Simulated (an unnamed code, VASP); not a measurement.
# MoS2 (2H-MoS2 monolayer) in two plane-wave programs

One calculation is typed for both programs; each brings its own data sets. How far apart do they land? The cell is taken from a series of runs on this material, whose earlier steps may have relaxed, scaled, displaced or heated it; both programs get it as it stands.

Calculated with the unnamed code; plane waves, with VASP 6.6.1 beside it; PBE with D3(BJ).

## Step 1: The structure

The cell holds 3 atoms: 2 S and 1 Mo. Cell: a = 3.154 Å, b = 3.154 Å, c = 21.135 Å, α = 90.0°, β = 90.0°, γ = 120.0°. Vacuum lies along c.

Coordinates:

```
S Mo
1.0
     3.15401    0.00000    0.00000
    -1.57700    2.73145    0.00000
     0.00000    0.00000   21.13494
S Mo
2 1
Direct
  0.33333 0.66667 0.42584
  0.33333 0.66667 0.57416
  0.00000 0.00000 0.50000
```

## Step 2: VASP: single point, PBE with D3(BJ)

With cell and atoms fixed, the geometry can't cause a difference; cores, projectors, grids and the points listed under the comparison can.

Lines of VASP's logs that name or quote its potential files are left out.

Input file INCAR:

```
SYSTEM = MoS2
PREC = Accurate
ENCUT = 400
EDIFF = 1E-06
NELM = 120
ISMEAR = -1
SIGMA = 0.02585
LREAL = .FALSE.
ALGO = Normal
GGA = PE
IVDW = 12
NBANDS = 19
LASPH = .TRUE.
LORBIT = 11
LWAVE = .FALSE.
LCHARG = .FALSE.
ISIF = 2
LDIPOL = .TRUE.
IDIPOL = 3
DIPOL = 0.5 0.5 0.5
LVHAR = .TRUE.
GGA_COMPAT = .FALSE.
EFERMI = MIDGAP
NELMDL = -8
```

Input file POSCAR:

```
MoS2
1.0
    3.1540061608      0.0000000000      0.0000000000
   -1.5770030804      2.7314494589      0.0000000000
    0.0000000000      0.0000000000     21.1349395650
S Mo
2 1
Direct
    0.3333333333      0.6666666667      0.4258351424
    0.3333333333      0.6666666667      0.5741648576
    0.0000000000      0.0000000000      0.5000000000
```

Input file KPOINTS:

```
Automatic mesh
0
Gamma
18 18 1
0 0 0
```

PAW data sets: S and Mo_sv (PBE family, release 64).

Run with:

```sh
$ mpirun -np 1 vasp_std
```

Numbers of over 12 decimals in the logs are rounded to 6 here.

Output:

```text
[banner, memory and clock lines left out]
running    1 mpi-ranks, on    1 nodes
 distrk:  each k-point on    1 cores,    1 groups
 distr:  one band on    1 cores,    1 groups

 POSCAR found type information on POSCAR S Mo
 POSCAR found :  2 types and       3 ions
 LDA part: xc-table for (Slater+PW92), standard interpolation
 POSCAR, INCAR and KPOINTS ok, starting setup
 FFT: planning ... GRIDC
 FFT: planning ... GRID_SOFT
 FFT: planning ... GRID
 WAVECAR not read
 entering main loop
       N       E                     dE             d eps       ncg     rms          rms(c)
DAV:   1     0.133615475135E+03    0.13362E+03   -0.12478E+04  1958   0.888E+02
DAV:   2    -0.140615857098E+02   -0.14768E+03   -0.14512E+03  1986   0.220E+02
DAV:   3    -0.231937299350E+02   -0.91321E+01   -0.90763E+01  1888   0.501E+01
DAV:   4    -0.233172304818E+02   -0.12350E+00   -0.12316E+00  1811   0.628E+00
DAV:   5    -0.233202100194E+02   -0.29795E-02   -0.29793E-02  1910   0.923E-01
DAV:   6    -0.233203086061E+02   -0.98587E-04   -0.98585E-04  1848   0.153E-01
DAV:   7    -0.233203132948E+02   -0.46887E-05   -0.46887E-05  1925   0.295E-02
DAV:   8    -0.233203135552E+02   -0.26042E-06   -0.26038E-06  1785   0.642E-03    0.243E+01
DAV:   9    -0.222416605980E+02    0.10787E+01   -0.11269E+01  1520   0.206E+01    0.914E+00
DAV:  10    -0.220568641056E+02    0.18480E+00   -0.56152E+00  1545   0.135E+01    0.601E+00
DAV:  11    -0.218444016619E+02    0.21246E+00   -0.11317E+00  1558   0.650E+00    0.166E+00
DAV:  12    -0.218452383634E+02   -0.83670E-03   -0.42161E-02  1717   0.125E+00    0.888E-01
DAV:  13    -0.218405408367E+02    0.46975E-02   -0.22461E-02  1606   0.956E-01    0.149E-01
DAV:  14    -0.218401243206E+02    0.41652E-03   -0.80066E-04  1756   0.195E-01    0.627E-02
[...]
DAV:  18    -0.218403247822E+02   -0.60660E-04   -0.18194E-05  1771   0.234E-02    0.879E-03
DAV:  19    -0.218404433278E+02   -0.11855E-03   -0.61214E-06  1649   0.129E-02    0.470E-03
DAV:  20    -0.218404705816E+02   -0.27254E-04   -0.58484E-07  1399   0.393E-03    0.281E-03
DAV:  21    -0.218404964756E+02   -0.25894E-04   -0.11739E-06  1416   0.454E-03    0.209E-03
DAV:  22    -0.218405003322E+02   -0.38566E-05   -0.28845E-07  1326   0.252E-03    0.441E-04
DAV:  23    -0.218405015874E+02   -0.12553E-05   -0.39323E-08  1087   0.783E-04    0.337E-04
DAV:  24    -0.218405030402E+02   -0.14527E-05   -0.41808E-08  1108   0.554E-04    0.314E-04
DAV:  25    -0.218405040214E+02   -0.98124E-06   -0.19507E-08  1033   0.470E-04
   1 F= -.22798737E+02 E0= -.22798737E+02  d E =-.259681E-16
```

Parts of OUTCAR (step 2):

```text
ion  position               nearest neighbor table
   1  0.333  0.667  0.426-   3 2.40   3 2.40   3 2.40
   2  0.333  0.667  0.574-   3 2.40   3 2.40   3 2.40
   3  0.000  0.000  0.500-   1 2.40   2 2.40   1 2.40   2 2.40   1 2.40   2 2.40

  LATTYP: Found a hexagonal cell.
 ALAT       =     3.1540061608
 C/A-ratio  =     6.7009823340

 Subroutine GETGRP returns: Found 12 space group operations
 (whereof 12 operations were pure point group operations)

The static configuration has the point symmetry D_3h.

 Found     37 irreducible k-points:

   k-points           NKPTS =     37   k-points in BZ     NKDIM =     37   number of bands    NBANDS=     19

   dimension x,y,z NGX =    24 NGY =   24 NGZ =  140
   dimension x,y,z NGXF=    48 NGYF=   48 NGZF=  280

   ENCUT  =  400.0 eV  29.40 Ry    5.42 a.u.   5.14  5.14 34.47*2*pi/ulx,y,z

   NELECT =      26.0000    total number of electrons

 k-points in reciprocal lattice and weights: Automatic mesh
   0.00000000  0.00000000  0.00000000       0.003
   0.05555556  0.00000000  0.00000000       0.019
   0.11111111  0.00000000  0.00000000       0.019
   0.16666667  0.00000000  0.00000000       0.019
   0.22222222 -0.00000000  0.00000000       0.019
   0.27777778  0.00000000  0.00000000       0.019
   0.33333333  0.00000000  0.00000000       0.019
   0.38888889 -0.00000000  0.00000000       0.019
   0.44444444 -0.00000000  0.00000000       0.019
[...]
0.33333333  0.27777778  0.00000000       0.037
   0.33333333  0.33333333  0.00000000       0.006

 dipolmoment           0.000000      0.000000     -0.000000 electrons x Angstroem

 average (electrostatic) potential at core
       1 -93.4385       2 -93.4385       3 -83.7168

 E-fermi :  -1.2603

 k-point     1 :       0.0000    0.0000    0.0000
  band No.  band energies     occupation
    ...
      9      -4.7224      2.00000
     10      -4.0117      2.00000
     11      -3.5990      2.00000
     12      -3.5990      2.00000
     13      -2.2404      2.00000
     14       0.6871      0.00000
     15       0.6871      0.00000
     16       0.9217      0.00000
     17       0.9217      0.00000
     18       3.2327      0.00000
    ...

 k-point     2 :       0.0556    0.0000    0.0000
  band No.  band energies     occupation
    ...
      9      -4.6725      2.00000
     10      -4.2619      2.00000
     11      -3.6770      2.00000
     12      -3.4203      2.00000
     13      -2.2576      2.00000
     14       0.6154      0.00000
     15       0.7719      0.00000
     16       0.7772      0.00000
     17       0.8668      0.00000
     18       3.3163      0.00000
    ...

 k-point     3 :       0.1111    0.0000    0.0000
  band No.  band energies     occupation
    ...
      9      -4.6717      2.00000
     10      -4.5277      2.00000
     11      -3.8845      2.00000
     12      -3.2491      2.00000
     13      -2.3287      2.00000
     14       0.4553      0.00000
     15       0.4955      0.00000
     16       0.7206      0.00000
     17       0.9948      0.00000
     18       3.5272      0.00000
    ...

 Edisp (eV)   -0.95823

  Total      -0.13124    -0.13124    -0.15759     0.00000    -0.00000    -0.00000
  in kB      -1.15485    -1.15485    -1.38674     0.00000    -0.00000    -0.00000
  external pressure =       -1.23 kB  Pullay stress =        0.00 kB

  energy-cutoff  :      400.00
  volume of cell :      182.08
      direct lattice vectors                 reciprocal lattice vectors
     3.154006161  0.000000000  0.000000000     0.317057085  0.183052993  0.000000000
    -1.577003080  2.731449459  0.000000000     0.000000000  0.366105987  0.000000000
     0.000000000  0.000000000 21.134939565     0.000000000  0.000000000  0.047315016

 POSITION                                       TOTAL-FORCE (eV/Angst)
 -----------------------------------------------------------------------------------
     -0.00000      1.82097      9.00000         0.000000     -0.000000      0.009320
     -0.00000      1.82097     12.13494         0.000000     -0.000000     -0.009320
      0.00000      0.00000     10.56747        -0.000000      0.000000      0.000000
 -----------------------------------------------------------------------------------
    total drift:                                0.000000     -0.000000     -0.000000

  FREE ENERGIE OF THE ION-ELECTRON SYSTEM (eV)
  ---------------------------------------------------
  free  energy   TOTEN  =       -22.7987366676 eV

  energy  without entropy=      -22.7987366676  energy(sigma->0) =      -22.79873667

 vacuum level on the upper side and lower side of the slab         3.741         3.741

 total charge
# of ion       s       p       d       tot
------------------------------------------
    1        1.364   2.342   0.000   3.706
    2        1.364   2.342   0.000   3.706
    3        2.293   6.225   3.954  12.472
--------------------------------------------------
tot          5.020  10.909   3.954  19.883

[... 3 further parts left out ...]
```

## Step 3: unnamed code: single point, PBE with D3(BJ)

The unnamed code runs on its PAW soft_1 files.

The same cell, functional, mesh and smearing now go to the unnamed code, which takes its cutoff from its data sets.

Input file input.yaml:

```yaml
crystal:
  lattice:
    - [3.1540061608, 0.0, 0.0]
    - [-1.5770030804, 2.7314494589, 0.0]
    - [0.0, 0.0, 21.134939565]
  atoms:
    - { symbol: S, position: [0.3333333333, 0.6666666667, 0.4258351424] }
    - { symbol: Mo, position: [0.0, 0.0, 0.5] }
    - { symbol: S, position: [0.3333333333, 0.6666666667, 0.5741648576] }
kpoints:
  mp_grid: { grid: [18, 18, 1] }
  band_path:
    path: [[0, 0, 0], [0.5, 0, 0], [0.33333333, 0.33333333, 0], [0, 0, 0]]
    npoints: 16
hamiltonian:
  xc: pbe
  dispersion: d3bj
  pseudopotentials: { kind: paw, paw: { folder: soft_1 } }
scf:
  occupations: { method: fermi_dirac, width: 0.02585 }
  convergence: { dr2_threshold: 1.0e-10 }
efield:
  axis: 3
  dipole_correction: true
  ramp_position: 0.97
  ramp_width: 0.06
  amplitude: 0
output:
  dos: { projected: true, e_range: [-6, 5] }
  write_potential: true
  write_density: true
  volumetric_format: npy
  elf: true
```

Run with:

```sh
$ dft run input.yaml --threads 2 --pin off --max-ram 3072MiB --backend cpu --events-out ev --progress --plain --runs-dir out
```

Output:

```text
Engine: dft, aarch64-unknown-linux-gnu
Pseudopotentials: kind: paw
Pseudopotential: S, paw, valence charge 6, recommended cutoff 420 eV (normal), soft_1/S.paw
Pseudopotential: Mo, paw, valence charge 14, recommended cutoff 420 eV (normal), soft_1/Mo.paw
Functional definition: PBE
  parameter kappa = 0.804
  parameter beta = 0.066725
  exchange = pbe_x(kappa = kappa, mu = beta*pi^2/3)
  correlation = pbe_c(beta = beta)
Crystal: 3 atoms, lattice volume = 182.078 Å³
Basis set: ecut = 420 eV, 3503 PW (Γ)
Bands: 17, of which v1, the nominal top of the filled ones, is band 13 counted from 1 (12 counted from 0)
Symmetry: 6 space group operations
k-points: 37 of 324 (time reversal used)
Non-local potential: S, projectors of the file, l = 0: 2, l = 1: 2, l = 2: 1
Non-local potential: Mo, projectors of the file, l = 0: 3, l = 1: 2, l = 2: 2, l = 3: 1
PAW form: soft (Blöchl's): semilocal exchange-correlation on the pseudo side does not see the compensation charge
PAW one-centre angular grid: S, 110 points (default); XC on 64 Gauss nodes
PAW one-centre angular grid: Mo, 590 points (default); XC on 64 Gauss nodes
Initial density: superposition of atomic densities (neutral atoms: chi_scale 0, normalization atom)
Initial wavefunctions: pseudopotential atomic-orbital guess
Functional: x = pbe(κ = 0.804, μ = 0.219515), c = pbe(β = 0.066725)
SCF iter   1: F=—  HF=-6765.248690 eV  |F-HF|=—  |Δ(HF+E_count)|=         —  Δρ=4.79e-2  dr2=6.40e0  ethr=3.10e-3  p=0.000 e·Å  D=1.88e-14 V/Å  ΔV_dip=-0.00 eV  dr2_dipole=4.96e-9  V_vac-E_F(+/−)=5.24/5.24 eV  ⟨swp⟩=12.4  Hψ=5512  notcnv=0
efield: sawtooth ramp at fractional position 0.9700 (set: `efield.ramp_position`, or a place that a band, a saddle search or an elastic batch's reference lends), width 0.0600; the density the first Hamiltonian is built on has a dipole p = 0.000 e·Å; the dipole correction subtracts the counter field D = 1.88e-14 V/Å, which shifts the + side's vacuum level by -0.00 eV against the − side's; the planar-averaged density in the ramp window peaks in size at 1.4e-6 e/Å³
preconditioner: auto → none  [insulator: Δε(μ)=1.789 eV  Ē_g=8.950 eV  σ=0.026 eV  W_gap=1.00  n_scr=12 (ndim 8)  ℏωp=11.7 eV  f_vac=0.669  D(μ)=0.00/eV (n_scr^D=0)  ε∞_Penn≈2.7]
SCF iter   2: F=—  HF=-6766.815362 eV  |F-HF|=—  |Δ(HF+E_count)|=    1.57e0  Δρ=6.83e-2  dr2=2.42e1  ethr=3.10e-3  p=0.000 e·Å  D=4.96e-5 V/Å  ΔV_dip=-0.00 eV  dr2_dipole=1.54e-7  V_vac-E_F(+/−)=7.69/7.69 eV  ⟨swp⟩=4.6  Hψ=2151  notcnv=0  recentre
SCF iter   3: F=—  HF=-6764.110745 eV  |F-HF|=—  |Δ(HF+E_count)|=    2.70e0  Δρ=2.44e-2  dr2=1.72e0  ethr=3.10e-3  p=-0.000 e·Å  D=-2.21e-5 V/Å  ΔV_dip=0.00 eV  dr2_dipole=3.08e-8  V_vac-E_F(+/−)=4.79/4.79 eV  ⟨swp⟩=4.7  Hψ=1975  notcnv=0
SCF iter   4: F=—  HF=-6763.804313 eV  |F-HF|=—  |Δ(HF+E_count)|=   3.06e-1  Δρ=6.53e-3  dr2=3.49e-2  ethr=3.10e-3  p=0.000 e·Å  D=5.00e-5 V/Å  ΔV_dip=-0.00 eV  dr2_dipole=1.54e-7  V_vac-E_F(+/−)=5.08/5.08 eV  ⟨swp⟩=3.4  Hψ=1498  notcnv=0
SCF iter   5: F=—  HF=-6763.801656 eV  |F-HF|=—  |Δ(HF+E_count)|=   2.66e-3  Δρ=1.66e-3  dr2=8.02e-3  ethr=1.34e-4  p=-0.001 e·Å  D=-7.59e-4 V/Å  ΔV_dip=0.02 eV  dr2_dipole=3.66e-5  V_vac-E_F(+/−)=5.04/5.02 eV  ⟨swp⟩=2.8  Hψ=1229  notcnv=0
SCF iter   6: F=—  HF=-6763.800461 eV  |F-HF|=—  |Δ(HF+E_count)|=   1.20e-3  Δρ=4.95e-4  dr2=4.11e-3  ethr=3.08e-5  p=0.004 e·Å  D=3.99e-3 V/Å  ΔV_dip=-0.08 eV  dr2_dipole=1.00e-3  V_vac-E_F(+/−)=4.98/5.07 eV  ⟨swp⟩=2.5  Hψ=1110  notcnv=0
SCF iter   7: F=—  HF=-6763.800086 eV  |F-HF|=—  |Δ(HF+E_count)|=   3.74e-4  Δρ=2.96e-4  dr2=5.28e-4  ethr=1.58e-5  p=-0.001 e·Å  D=-1.36e-3 V/Å  ΔV_dip=0.03 eV  dr2_dipole=1.11e-4  V_vac-E_F(+/−)=5.04/5.01 eV  ⟨swp⟩=2.0  Hψ=826  notcnv=0
SCF iter   8: F=—  HF=-6763.800034 eV  |F-HF|=—  |Δ(HF+E_count)|=   5.27e-5  Δρ=8.75e-5  dr2=3.27e-5  ethr=2.03e-6  p=-0.000 e·Å  D=-3.38e-4 V/Å  ΔV_dip=0.01 eV  dr2_dipole=6.80e-6  V_vac-E_F(+/−)=5.03/5.03 eV  ⟨swp⟩=1.9  Hψ=816  notcnv=0
SCF iter   9: F=—  HF=-6763.800030 eV  |F-HF|=—  |Δ(HF+E_count)|=   3.61e-6  Δρ=2.36e-5  dr2=3.64e-7  ethr=1.26e-7  p=0.000 e·Å  D=1.95e-5 V/Å  ΔV_dip=-0.00 eV  dr2_dipole=1.14e-10  V_vac-E_F(+/−)=5.03/5.03 eV  ⟨swp⟩=2.3  Hψ=939  notcnv=0
SCF iter  10: F=—  HF=-6763.800014 eV  |F-HF|=—  |Δ(HF+E_count)|=   1.58e-5  Δρ=6.95e-6  dr2=1.34e-7  ethr=1.40e-9  p=0.000 e·Å  D=6.40e-6 V/Å  ΔV_dip=-0.00 eV  dr2_dipole=1.94e-9  V_vac-E_F(+/−)=5.03/5.03 eV  ⟨swp⟩=2.6  Hψ=1137  notcnv=0
SCF iter  11: F=—  HF=-6763.800014 eV  |F-HF|=—  |Δ(HF+E_count)|=   4.02e-9  Δρ=1.65e-6  dr2=1.36e-8  ethr=5.16e-10  p=0.000 e·Å  D=2.40e-6 V/Å  ΔV_dip=-0.00 eV  dr2_dipole=9.79e-12  V_vac-E_F(+/−)=5.03/5.03 eV  ⟨swp⟩=2.2  Hψ=900  notcnv=0
SCF iter  12: F=—  HF=-6763.800014 eV  |F-HF|=—  |Δ(HF+E_count)|=   1.48e-9  Δρ=4.66e-7  dr2=3.32e-10  ethr=5.23e-11  p=-0.000 e·Å  D=-1.31e-7 V/Å  ΔV_dip=0.00 eV  dr2_dipole=3.03e-11  V_vac-E_F(+/−)=5.03/5.03 eV  ⟨swp⟩=2.1  Hψ=907  notcnv=0
SCF iter  13: F=-6763.800014 eV  HF=-6763.800014 eV  |F-HF|=3.64e-11  |Δ(HF+E_count)|=  4.91e-11  Δρ=1.59e-7  dr2=4.78e-11  ethr=1.00e-12  p=0.000 e·Å  D=6.33e-8 V/Å  ΔV_dip=-0.00 eV  dr2_dipole=2.18e-12  V_vac-E_F(+/−)=5.03/5.03 eV  ⟨swp⟩=4.0  Hψ=1956  notcnv=0
SCF 1 converged in 13 iterations: F = -6763.800014 eV  dr2 = 4.78e-11
  greatest PAW one-centre occupation: 0.999 electrons in one spin orbital (limit 2), on the Mo atom at site 1 (counted from 0), in its partial waves of l = 0
NSCF: frozen V_eff on 49 k-points
efield: sawtooth ramp at fractional position 0.9700 (kept from the solve that this one continues, or follows in the run), width 0.0600; the density the first Hamiltonian is built on has a dipole p = 0.000 e·Å; the dipole correction subtracts the counter field D = 6.33e-8 V/Å, which shifts the + side's vacuum level by -0.00 eV against the − side's; the planar-averaged density in the ramp window peaks in size at 1.4e-6 e/Å³
WARN: The output density's exchange-correlation potential varies sharply where the density is thin. Do not read a vacuum level from v_tot or v_xc, or from such a field of the output density. On a cell that repeats whose density bears no net charge and no dipole along the vacuum's axis use v_es (v_loc + v_h of the components); under efield.dipole_correction with no amplitude use v_es + v_field, which holds any externa [...]
SCF converged after 13 iterations
Free energy (F): -6763.800014 eV
Harris-Foulkes:  -6763.800014 eV  (|F-HF|=3.64e-11)
Internal energy: -6763.800014 eV  (E = F + TS)
E sigma→0 (E₀):  -6763.800014 eV
Fermi energy:    -0.281673 eV
Dipole field:    D = 0.000002 V/Å  (p = 0.000002 e·Å, saw-weighted, corrected)
Work function:   Φ+ = 5.0298 eV   Φ− = 5.0299 eV
Levels:          The Fermi level and band energies are counted from a zero that moves with the ramp; work functions are not
--- Per-component energies (eV) ---
  E_band       = -452.365497
  E_kinetic    = 634.420007
  E_local      = -17519.976088  (includes V_loc(G=0)·N_el)
  E_nonlocal   = 216.809671
  E_hartree    = 8390.308926
  E_xc         = -354.460787
  E_vxc        = -385.725347  (∫ρ·V_xc dr)
  E_paw        = -4428.602730  (= ΣΔE_a)
  E_vpaw       = -178.511157  (= ΣTr[D̂ρ^β])
  E_aug_tail   = 0.000044  (compensation charges beyond the density's cutoff)
  E_efield     = 0.000000  (sawtooth field / dipole correction)
  E_vefield    = 0.000000  (∫n·V_field dr)
  E_ewald      = 6298.659255
  E_disp       = -0.958313  (pairwise vdW)
  E_smearing   = -0.000000  (= −TS)
  E_closure    = -0.000000  (closes the sum)
  Σ components = -6763.800014   (vs F -6763.800014, Δ=0.00e0)
--- Band table (eV; the first three rows and the last of 37) ---
  k-point 0: bands = [... 9 lower, -3.0243, -2.6202, -2.6202, -1.2538, 1.6677, 1.6677, 1.9039, 1.9039]
  k-point 1: bands = [... 9 lower, -3.2769, -2.6981, -2.4380, -1.2710, 1.5952, 1.7524, 1.7590, 1.8488]
  k-point 2: bands = [... 9 lower, -3.5508, -2.9055, -2.2632, -1.3418, 1.4363, 1.4728, 1.7023, 1.9750]
  k-point 36: bands = [... 9 lower, -4.7228, -4.0892, -3.3713, -1.1722, 0.6050, 1.8641, 2.4443, 3.8316]
```

Wall time 19 s (2 threads of Arm Neoverse N1, shared host); peak memory 0.44 GiB.

Reading the cycles: dr2 is the Hartree energy of the density residual (eV), the measure of convergence; HF is the Harris–Foulkes estimate of the energy, which meets the free energy F at convergence.

## Step 4: Comparison

Known differences besides the potentials themselves: the cutoff is 420 eV in the unnamed code and 400 eV in VASP. Total energies have different zeros and are not compared.

The two programs side by side:

```
              quantity  unnamed  VASP  difference
gap on the k mesh (eV)   1.777  1.781      -0.004
```

A gap on the mesh is an upper bound, since the band edges may lie between its points. Where the cell holds vacuum, a pressure given here is an average over it and none of the material.

## Step 5: What came out

```
difference in gap on the k mesh (single point, PBE with D3(BJ)) : -0.0041 eV
```

**Reading.** The difference in gap on the k mesh is -0.0041 eV (single point, PBE with D3(BJ)), within the 0.08 eV picked in this series as the mark of a large difference. Such differences can come from data sets, numerical settings and the points named under the comparisons, not from the functional's error against experiment.

[Lines on the potential files, build, host, timing and source positions are cut from VASP's logs without a mark.]

[Logs are printed without paths, hosts, clocks, repeated set-up lines and the standing remarks that a program may print on its own settings, such as how far it seeks lower states.]

[Hosts, paths, dates, database ids (printed as entryN), source tags and the programs' standing remarks are cut or masked in the printed files.]

[VASP runs that did not converge can be left out without a line of their own.]
